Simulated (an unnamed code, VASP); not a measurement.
# Cross-check of ZnSiCO between VASP and the unnamed code

One calculation is typed for both programs; each brings its own data sets. How far apart do they land? The cell is generated by rule, not measured, and may not be a known phase. The cell is taken from a series of runs on this material, whose earlier steps may have relaxed, scaled, displaced or heated it; both programs get it as it stands.

Method: plane waves, with VASP 6.6.1 beside it; PBEsol, in the unnamed code.

The structure was built from a prototype and need not be the compound's stable phase.

## 1. Set-up

The structure is trigonal, space group P3m1 (No. 156). The conventional cell has a = 3.165 Å, b = 3.165 Å, c = 10.260 Å, α = 90.00°, β = 90.00°, γ = 120.00°. Nearest to C lie 4 Si at 1.92 to 1.94 Å. C has 1 Si at 1.92 Å and 3 Zn at 1.94 Å nearest. O has 4 Zn at 1.92 to 1.94 Å nearest. Nearest to O lie 1 Zn at 1.92 Å and 3 Si at 1.94 Å. Nearest to Si lie 1 C at 1.92 Å and 3 O at 1.94 Å. Nearest to Si lie 4 C at 1.92 to 1.94 Å. Farther neighbours and most contacts between anions are not listed.

## 2. VASP: single point, PBEsol

With cell and atoms fixed, the geometry can't cause a difference; cores, projectors, grids and the points listed under the comparison can.

Lines of VASP's logs that name or quote its potential files are left out.

INCAR

```
SYSTEM = ZnSiCO
PREC = Accurate
ENCUT = 600
EDIFF = 1E-06
NELM = 120
ISMEAR = 0
SIGMA = 0.1
LREAL = .FALSE.
ALGO = Normal
GGA = PS
NBANDS = 34
LORBIT = 11
LWAVE = .FALSE.
LCHARG = .FALSE.
ISIF = 2
LASPH = .TRUE.
GGA_COMPAT = .FALSE.
KPAR = 2
```

POSCAR

```
ZnSiCO
1.0
    3.1650000000      0.0000000000      0.0000000000
   -1.5825000000      2.7409700000      0.0000000000
    0.0000000000      0.0000000000     10.2600000000
C O Si Zn
2 2 2 2
Direct
    0.3333330000      0.6666670000      0.6875000000
    0.6666663333      0.3333336667      0.9375000000
    0.3333330000      0.6666670000      0.1875000000
    0.6666663333      0.3333336667      0.4375000000
    0.3333330000      0.6666670000      0.5000000000
    0.6666663333      0.3333336667      0.7500000000
    0.3333330000      0.6666670000      0.0000000000
    0.6666663333      0.3333336667      0.2500000000
```

KPOINTS

```
Automatic mesh
0
Gamma
6 6 2
0 0 0
```

PAW data sets: C, O, Si and Zn (PBE family, release 64).

Command:

```bash
$ mpirun -np 2 vasp_std
```

Numbers of over 12 decimals in the logs are rounded to 6 here.

What it wrote:

```text
[banner, memory and clock lines left out]
running    2 mpi-ranks, on    1 nodes
 distrk:  each k-point on    1 cores,    2 groups
 distr:  one band on    1 cores,    1 groups

 POSCAR found type information on POSCAR C O SiZn
 POSCAR found :  4 types and       8 ions
|                                                                             |
|               ----> ADVICE to this user running VASP <----                  |
|                                                                             |
|     You enforced a specific xc type in the INCAR file but a different       |
|     [... a line on the potential file left out ...]
|     I HOPE YOU KNOW WHAT YOU ARE DOING!                                     |
|                                                                             |

 LDA part: xc-table for (Slater+PW92), standard interpolation
 POSCAR, INCAR and KPOINTS ok, starting setup
 FFT: planning ... GRIDC
 FFT: planning ... GRID_SOFT
 FFT: planning ... GRID
 WAVECAR not read
 entering main loop
       N       E                     dE             d eps       ncg     rms          rms(c)
DAV:   1     0.458506010842E+03    0.45851E+03   -0.26615E+04   952   0.204E+03
DAV:   2     0.984908184293E+01   -0.44866E+03   -0.42725E+03   986   0.460E+02
DAV:   3    -0.512002584161E+02   -0.61049E+02   -0.59696E+02  1142   0.160E+02
DAV:   4    -0.536846970254E+02   -0.24844E+01   -0.24709E+01  1178   0.327E+01
DAV:   5    -0.537286487400E+02   -0.43952E-01   -0.43893E-01  1136   0.459E+00    0.198E+01
DAV:   6    -0.474247989666E+02    0.63038E+01   -0.41964E+01  1710   0.704E+01    0.104E+01
DAV:   7    -0.468339768832E+02    0.59082E+00   -0.14022E+01  1474   0.400E+01    0.954E+00
DAV:   8    -0.465272966289E+02    0.30668E+00   -0.43228E+00  1504   0.286E+01    0.411E+00
DAV:   9    -0.465160668692E+02    0.11230E-01   -0.66899E-01  1242   0.640E+00    0.115E+00
DAV:  10    -0.464993981579E+02    0.16669E-01   -0.99571E-02  1584   0.495E+00    0.234E-01
DAV:  11    -0.465009744358E+02   -0.15763E-02   -0.20779E-02  1140   0.148E+00    0.177E-01
DAV:  12    -0.465006812754E+02    0.29316E-03   -0.27900E-03  1448   0.591E-01    0.817E-02
DAV:  13    -0.465007253667E+02   -0.44091E-04   -0.44532E-04  1192   0.190E-01    0.289E-02
DAV:  14    -0.465007290129E+02   -0.36463E-05   -0.45606E-05  1264   0.726E-02    0.107E-02
DAV:  15    -0.465007269614E+02    0.20516E-05   -0.13093E-05  1408   0.578E-02    0.538E-03
DAV:  16    -0.465007272479E+02   -0.28657E-06   -0.32610E-06   968   0.134E-02
   1 F= -.46500727E+02 E0= -.46496007E+02  d E =-.943980E-02
```

OUTCAR, selected parts (step 2):

```text
ion  position               nearest neighbor table
   1  0.333  0.667  0.688-   5 1.92   6 1.94   6 1.94   6 1.94
   2  0.667  0.333  0.938-   6 1.92   7 1.94   7 1.94   7 1.94
   3  0.333  0.667  0.188-   7 1.92   8 1.94   8 1.94   8 1.94
   4  0.667  0.333  0.438-   8 1.92   5 1.94   5 1.94   5 1.94
   5  0.333  0.667  0.500-   1 1.92   4 1.94   4 1.94   4 1.94
   6  0.667  0.333  0.750-   2 1.92   1 1.94   1 1.94   1 1.94
   7  0.333  0.667  0.000-   3 1.92   2 1.94   2 1.94   2 1.94
   8  0.667  0.333  0.250-   4 1.92   3 1.94   3 1.94   3 1.94

  LATTYP: Found a hexagonal cell.
 ALAT       =     3.1650000000
 C/A-ratio  =     3.2417061611

 Subroutine GETGRP returns: Found  6 space group operations
 (whereof  6 operations were pure point group operations)

The static configuration has the point symmetry C_3v.

 Found     14 irreducible k-points:

   k-points           NKPTS =     14   k-points in BZ     NKDIM =     14   number of bands    NBANDS=     34

   dimension x,y,z NGX =    28 NGY =   28 NGZ =   84
   dimension x,y,z NGXF=    56 NGYF=   56 NGZF=  168

   ENCUT  =  600.0 eV  44.10 Ry    6.64 a.u.   6.32  6.32 20.49*2*pi/ulx,y,z

   NELECT =      52.0000    total number of electrons

 k-points in reciprocal lattice and weights: Automatic mesh
   0.00000000  0.00000000  0.00000000       0.014
   0.16666667  0.00000000  0.00000000       0.083
   0.33333333  0.00000000  0.00000000       0.083
   0.50000000  0.00000000  0.00000000       0.042
   0.16666667  0.16666667  0.00000000       0.083
   0.33333333  0.16666667  0.00000000       0.167
   0.33333333  0.33333333  0.00000000       0.028
   0.00000000  0.00000000  0.50000000       0.014
   0.16666667  0.00000000  0.50000000       0.083
[...]
0.33333333  0.16666667  0.50000000       0.167
   0.33333333  0.33333333  0.50000000       0.028

 average (electrostatic) potential at core
       1 -48.8253       2 -48.0566       3 -69.7967       4 -72.7950       5 -85.2967
       6 -83.3909       7 -32.4369       8 -32.7304

 E-fermi :   6.3157

 k-point     1 :       0.0000    0.0000    0.0000
  band No.  band energies     occupation
    ...
     21       3.9497      2.00000
     22       3.9497      2.00000
     23       4.0394      2.00000
     24       4.0394      2.00000
     25       4.5661      2.00000
     26       7.8350      0.00000
     27       7.8350      0.00000
     28       7.8904      0.00000
     29       9.7707      0.00000
     30      10.5077      0.00000
    ...

 k-point     2 :       0.1667    0.0000    0.0000
  band No.  band energies     occupation
    ...
     21       3.0833      2.00000
     22       3.4569      2.00000
     23       3.7357      2.00000
     24       4.4499      2.00000
     25       4.8265      2.00000
     26       6.4113      0.17618
     27       7.3752      0.00000
     28       8.6336      0.00000
     29       8.9452      0.00000
     30      10.2153      0.00000
    ...

 k-point     3 :       0.3333    0.0000    0.0000
  band No.  band energies     occupation
    ...
     22       2.6951      2.00000
     23       3.1046      2.00000
     24       3.4775      2.00000
     25       4.3029      2.00000
     26       5.8662      2.00000
     27       6.5022      0.00834
     28       8.0773      0.00000
     29       8.6351      0.00000
     30       9.5233      0.00000
     31      11.2880      0.00000
    ...

  Total        2.6691775      2.6691767      2.5213135     -0.0000000      0.0000000      0.0000000
  in kB       48.0466016     48.0465874     45.3849717     -0.0000000      0.0000000      0.0000000
  external PRESSURE =      47.1593869 kB  Pullay stress =       0.0000000 kB

  energy-cutoff  :      600.00
  volume of cell :       89.01
      direct lattice vectors                 reciprocal lattice vectors
     3.165000000  0.000000000  0.000000000     0.315955766  0.182417173  0.000000000
    -1.582500000  2.740970000  0.000000000     0.000000000  0.364834347  0.000000000
     0.000000000  0.000000000 10.260000000     0.000000000  0.000000000  0.097465887

 POSITION                                       TOTAL-FORCE (eV/Angst)
 -----------------------------------------------------------------------------------
     -0.00000      1.82731      7.05375         0.000000     -0.000000     -1.534640
      1.58250      0.91366      9.61875         0.000000     -0.000000     -2.342079
     -0.00000      1.82731      1.92375        -0.000000      0.000000      1.334349
      1.58250      0.91366      4.48875        -0.000000      0.000000      2.170608
     -0.00000      1.82731      5.13000         0.000000     -0.000000      0.998668
      1.58250      0.91366      7.69500         0.000000     -0.000000      1.573153
     -0.00000      1.82731      0.00000         0.000000     -0.000000     -0.377531
      1.58250      0.91366      2.56500         0.000000     -0.000000     -1.822529
 -----------------------------------------------------------------------------------
    total drift:                                0.005055     -0.002922     -0.000224

  FREE ENERGIE OF THE ION-ELECTRON SYSTEM (eV)
  ---------------------------------------------------
  free  energy   TOTEN  =       -46.5007272479 eV

  energy  without entropy=      -46.4912874441  energy(sigma->0) =      -46.49600735

 total charge
# of ion       s       p       d       tot
------------------------------------------
    1        0.834   1.609   0.000   2.443
    2        0.879   1.473   0.000   2.351
    3        1.545   3.477   0.000   5.022
    4        1.624   3.395   0.000   5.019
    5        0.771   0.735   0.000   1.506
    6        0.711   0.909   0.000   1.620
    7        0.645   0.717   9.807  11.169
    8        0.486   0.560   9.922  10.967
--------------------------------------------------
tot          7.494  12.875  19.729  40.098

[... 3 further parts left out ...]
```

The k-mesh is coarse for a metal.

The run ends at a pressure of 4.72 GPa, with forces up to 2.3 eV/Å.

## 3. The unnamed code: single point, PBEsol

The unnamed code runs on its default PAW (the set named soft_2) files.

The same cell, functional, mesh and smearing now go to the unnamed code, which takes its cutoff from its data sets.

input.yaml

```yaml
crystal:
  lattice:
    - [3.165, 0.0, 0.0]
    - [-1.5825, 2.74097, 0.0]
    - [0.0, 0.0, 10.26]
  atoms:
    - { symbol: C, position: [0.333333, 0.666667, 0.6875] }
    - { symbol: C, position: [0.666667, 0.333333, 0.9375] }
    - { symbol: O, position: [0.333333, 0.666667, 0.1875] }
    - { symbol: O, position: [0.666667, 0.333333, 0.4375] }
    - { symbol: Si, position: [0.333333, 0.666667, 0.5] }
    - { symbol: Si, position: [0.666667, 0.333333, 0.75] }
    - { symbol: Zn, position: [0.333333, 0.666667, 0.0] }
    - { symbol: Zn, position: [0.666667, 0.333333, 0.25] }
kpoints:
  mp_grid: { grid: [6, 6, 2] }
hamiltonian:
  xc: pbesol
scf:
  occupations: { method: gaussian, width: 0.1 }
output:
  forces: true
  stress: true
  eigenvalues: true
```

Command:

```bash
$ dft run input.yaml --threads 8 --pin off --max-ram 14336MiB --backend cpu --events-out ev --progress --plain --runs-dir out
```

What it wrote:

```text
Warning: the atoms were moved onto the symmetric positions of the space group found under crystal.symmetry.tolerance 1.0e-5 (fractional; no operation is sought that the atoms, as they stand in a round, miss by more than twice it, and no atom is moved by as much as it), and the run uses the moved positions. Before a round's move an operation carried an atom to 3.17e-6 Å from where it should land, the largest such dist [...]
Engine: dft, aarch64-unknown-linux-gnu
Pseudopotentials: kind: paw
Pseudopotential: C, paw, valence charge 4, recommended cutoff 420 eV (normal), C.paw
Pseudopotential: O, paw, valence charge 6, recommended cutoff 420 eV (normal), O.paw
Pseudopotential: Si, paw, valence charge 4, recommended cutoff 420 eV (normal), Si.paw
Pseudopotential: Zn, paw, valence charge 12, recommended cutoff 420 eV (normal), Zn.paw
Functional definition: PBEsol
  exchange = pbesol_x
  correlation = pbesol_c
Crystal: 8 atoms, lattice volume = 89.007 Å³
Basis set: ecut = 420 eV, 1703 PW (Γ), exchange–correlation on 48×48×144 points (8 copies of the dense FFT grid, shifted against one another)
Bands: 34, of which v1, the nominal top of the filled ones, is band 26 counted from 1 (25 counted from 0)
Symmetry: 6 space group operations
Space group: P3m1 (ITA 156), of the structure as read, at distance tolerance 4.5e-5 Å
k-points: 14 of 72 (time reversal used)
Non-local potential: C, projectors of the file, l = 0: 2, l = 1: 2, l = 2: 1
Non-local potential: O, projectors of the file, l = 0: 2, l = 1: 2, l = 2: 1
Non-local potential: Si, projectors of the file, l = 0: 2, l = 1: 2, l = 2: 2
Non-local potential: Zn, projectors of the file, l = 0: 2, l = 1: 2, l = 2: 3, l = 3: 1
PAW form: soft (Blöchl's): semilocal exchange-correlation on the pseudo side does not see the compensation charge
PAW frozen core: C, regenerated for the run's functional, and the local potential with it (the file was generated under x = pbe(κ = 0.804, μ = 0.219515), c = pbe(β = 0.066725))
PAW frozen core: O, regenerated for the run's functional, and the local potential with it (the file was generated under x = pbe(κ = 0.804, μ = 0.219515), c = pbe(β = 0.066725))
PAW frozen core: Si, regenerated for the run's functional, and the local potential with it (the file was generated under x = pbe(κ = 0.804, μ = 0.219515), c = pbe(β = 0.066725))
PAW frozen core: Zn, regenerated for the run's functional, and the local potential with it (the file was generated under x = pbe(κ = 0.804, μ = 0.219515), c = pbe(β = 0.066725))
PAW one-centre angular grid: C, 110 points (default); XC on 64 Gauss nodes
PAW one-centre angular grid: O, 110 points (default); XC on 64 Gauss nodes
PAW one-centre angular grid: Si, 110 points (default); XC on 64 Gauss nodes
PAW one-centre angular grid: Zn, 590 points (default); XC on 64 Gauss nodes
Initial density: superposition of atomic densities (neutral atoms: chi_scale 0, normalization atom), corrected by the library's trained network
Initial wavefunctions: pseudopotential atomic-orbital guess
Functional: x = pbesol(κ = 0.804, μ = 0.123457), c = pbesol(β = 0.046)
SCF iter   1: F=—  HF=-9416.995970 eV  |F-HF|=—  |Δ(HF+E_count)|=         —  Δρ=1.56e-2  dr2=3.91e-1  ethr=1.77e-3  ⟨swp⟩=6.1  Hψ=2258  notcnv=0  defer=7
preconditioner: auto → Kerker (q_TF=auto, 2.495 Å⁻¹)  [metal: Δε(μ)=0.051 eV  Ē_g=11.529 eV  σ=0.100 eV  W_gap=0.28  n_scr=26 (ndim 8)  ℏωp=28.4 eV  f_vac=0.000  D(μ)=3.31/eV (n_scr^D=26)]
SCF iter   2: F=—  HF=-9416.951044 eV  |F-HF|=—  |Δ(HF+E_count)|=   4.49e-2  Δρ=6.23e-3  dr2=9.29e-2  ethr=7.51e-4  ⟨swp⟩=2.0  Hψ=647  notcnv=0  defer=13
preconditioner: auto → Resta (q_TF=auto, 2.495 Å⁻¹)  ε∞=7.0  [insulator: Δε(μ)=0.120 eV  Ē_g=11.562 eV  σ=0.100 eV  W_gap=0.60  n_scr=26 (ndim 8)  ℏωp=28.4 eV  f_vac=0.000  D(μ)=2.63/eV (n_scr^D=12)  ε∞_Penn≈7.0]
SCF iter   3: F=—  HF=-9416.937182 eV  |F-HF|=—  |Δ(HF+E_count)|=   1.39e-2  Δρ=2.60e-3  dr2=7.19e-3  ethr=1.79e-4  ⟨swp⟩=2.4  Hψ=784  notcnv=0  defer=13
SCF iter   4: F=—  HF=-9416.935183 eV  |F-HF|=—  |Δ(HF+E_count)|=   2.00e-3  Δρ=1.15e-3  dr2=1.46e-3  ethr=1.38e-5  ⟨swp⟩=2.0  Hψ=714  notcnv=0  defer=5
automatic band count: iteration 4 solves 33 bands in place of 34: the levels show a gap, and the empty bands left out lie too high to hold charge; the band table lists the bands solved (type scf.n_extra_bands for more)
SCF iter   5: F=—  HF=-9416.934782 eV  |F-HF|=—  |Δ(HF+E_count)|=   4.01e-4  Δρ=3.48e-4  dr2=2.03e-4  ethr=2.81e-6  ⟨swp⟩=2.0  Hψ=781  notcnv=0  defer=9
SCF iter   6: F=—  HF=-9416.934769 eV  |F-HF|=—  |Δ(HF+E_count)|=   1.37e-5  Δρ=1.24e-4  dr2=2.28e-5  ethr=3.90e-7  ⟨swp⟩=2.9  Hψ=817  notcnv=0  defer=2
automatic band count: iteration 6 solves 32 bands in place of 33: the levels show a gap, and the empty bands left out lie too high to hold charge; the band table lists the bands solved (type scf.n_extra_bands for more)
SCF iter   7: F=—  HF=-9416.934819 eV  |F-HF|=—  |Δ(HF+E_count)|=   5.06e-5  Δρ=6.38e-5  dr2=3.63e-6  ethr=4.38e-8  ⟨swp⟩=2.0  Hψ=692  notcnv=0  defer=3
SCF iter   8: F=—  HF=-9416.934818 eV  |F-HF|=—  |Δ(HF+E_count)|=   1.33e-6  Δρ=3.08e-5  dr2=8.32e-7  ethr=6.97e-9  ⟨swp⟩=2.0  Hψ=730  notcnv=0  defer=3
SCF iter   9: F=—  HF=-9416.934818 eV  |F-HF|=—  |Δ(HF+E_count)|=   2.05e-7  Δρ=7.11e-6  dr2=1.01e-7  ethr=1.60e-9  ⟨swp⟩=2.0  Hψ=658  notcnv=0  defer=3
SCF iter  10: F=-9416.934818 eV  HF=-9416.934818 eV  |F-HF|=3.29e-9  |Δ(HF+E_count)|=   1.92e-8  Δρ=1.77e-6  dr2=6.48e-9  ethr=1.92e-10  ⟨swp⟩=5.6  Hψ=1613  notcnv=0
SCF 1 converged in 10 iterations: F = -9416.934818 eV  dr2 = 6.48e-9
  greatest PAW one-centre occupation: 0.988 electrons in one spin orbital (limit 2), on the Zn atom at site 7 (counted from 0), in its partial waves of l = 2
SCF converged after 10 iterations
Free energy (F): -9416.934818 eV
Harris-Foulkes:  -9416.934818 eV  (|F-HF|=3.29e-9)
Internal energy: -9416.925357 eV  (E = F + TS)
E sigma→0 (E₀):  -9416.930087 eV
Entropy (-TS):   -0.009460 eV (-1.183 meV/atom)
Fermi energy:    10.180254 eV
--- Per-component energies (eV) ---
  E_band       = 126.642975
  E_kinetic    = 875.190159
  E_local      = -5919.327220  (includes V_loc(G=0)·N_el)
  E_nonlocal   = 1430.468987
  E_hartree    = 2562.092503
  E_xc         = -624.943225
  E_vxc        = -508.628366  (∫ρ·V_xc dr)
  E_paw        = -5070.646596  (= ΣΔE_a)
  E_vpaw       = -875.251428  (= ΣTr[D̂ρ^β])
  E_aug_tail   = 0.004152  (compensation charges beyond the density's cutoff)
  E_ewald      = -2671.534726
  E_core_change = 1.770608  (= ΣΔE_core)
  E_smearing   = -0.009460  (= −TS)
  E_closure    = -0.000000  (closes the sum)
  Σ components = -9416.934818   (vs F -9416.934818, Δ=0.00e0)
--- Forces (eV/Å), atoms counted from 1 ---
  atom   1  C     -0.00000000    -0.00000000    -1.54861148
  atom   2  C     -0.00000000     0.00000000    -2.30753349
  atom   3  O      0.00000000     0.00000000     1.32135728
  atom   4  O      0.00000000    -0.00000000     2.13160081
  atom   5  Si     0.00000000     0.00000000     0.98898612
  atom   6  Si     0.00000000     0.00000000     1.58714580
  atom   7  Zn    -0.00000000    -0.00000000    -0.36675993
  atom   8  Zn    -0.00000000     0.00000000    -1.80622830
  max |Σ_I F_I| component: 4.32e-5 eV/Å
--- Stress (GPa, compression-positive) ---
        4.214412       0.000000       0.000000
        0.000000       4.214412      -0.000000
        0.000000      -0.000000       3.786079
  P = ⅓ Tr σ = 4.0716 GPa (40.716 kbar)
--- Band table (eV; the first three rows and the last of 14) ---
  k-point 0: bands = [... 22 lower, 7.8848, 7.8848, 8.4286, 11.6970, 11.6970, 11.7419, 13.6193, 14.3793, ... 2 higher]
  k-point 1: bands = [... 22 lower, 7.9109, 7.9109, 9.0359, 11.5470, 11.6972, 11.6972, 13.5382, 14.3749, ... 2 higher]
  k-point 2: bands = [... 22 lower, 7.5816, 8.3104, 8.6927, 10.2760, 11.2377, 12.4866, 12.8114, 14.0725, ... 2 higher]
  k-point 13: bands = [... 22 lower, 5.7323, 7.2881, 7.3181, 7.8192, 11.0228, 12.2256, 13.2196, 14.6255, ... 2 higher]
```

Wall time 2 s (8 threads of Arm Neoverse N1, shared host); peak memory 0.42 GiB.

The column dr2 measures how far the density is from self-consistency, as an energy; F and HF (Harris–Foulkes) agree once it is small.

The run ends at a pressure of 4.07 GPa, with forces up to 2.3 eV/Å.

## 4. Comparison

Known differences besides the potentials themselves: the cutoff is 420 eV in the unnamed code and 600 eV in VASP; the unnamed code makes its cores anew for this functional, VASP keeps those of its PBE data sets. Total energies have different zeros and are not compared.

Compared:

```csv
quantity,unnamed code,VASP,difference
pressure (GPa),4.07,4.72,-0.64
```

Forces (eV/Å; atoms numbered as in POSCAR):

```csv
atom,"unnamed code x, y, z","VASP x, y, z"
C1,"0.000, 0.000, -1.549","0.000, 0.000, -1.535"
C2,"0.000, 0.000, -2.308","0.000, 0.000, -2.342"
O3,"0.000, 0.000, 1.321","0.000, 0.000, 1.334"
O4,"0.000, 0.000, 2.132","0.000, 0.000, 2.171"
Si5,"0.000, 0.000, 0.989","0.000, 0.000, 0.999"
Si6,"0.000, 0.000, 1.587","0.000, 0.000, 1.573"
Zn7,"0.000, 0.000, -0.367","0.000, 0.000, -0.378"
Zn8,"0.000, 0.000, -1.806","0.000, 0.000, -1.823"
```

The forces differ by 12 meV/Å r.m.s., which is 1.3 % of the r.m.s. force of 0.941 eV/Å (both taken over all components).

## 5. What came out

```json
{"r.m.s. force difference (single point, PBEsol)": "1.3 % of the r.m.s. force", "difference in pressure (single point, PBEsol)": "-0.64 GPa"}
```

In words: The difference in pressure is -0.64 GPa (single point, PBEsol), within the 1 GPa picked in this series as the mark of a large difference. Such differences can come from data sets, numerical settings and the points named under the comparisons, not from the functional's error against experiment.

[Lines on the potential files, build, host, timing and source positions are cut from VASP's logs without a mark.]

[Logs are printed without paths, hosts, clocks, repeated set-up lines and the standing remarks that a program may print on its own settings, such as how far it seeks lower states.]

[Hosts, paths, dates, database ids (printed as entryN), source tags and the programs' standing remarks are cut or masked in the printed files.]

[VASP runs that did not converge can be left out without a line of their own.]
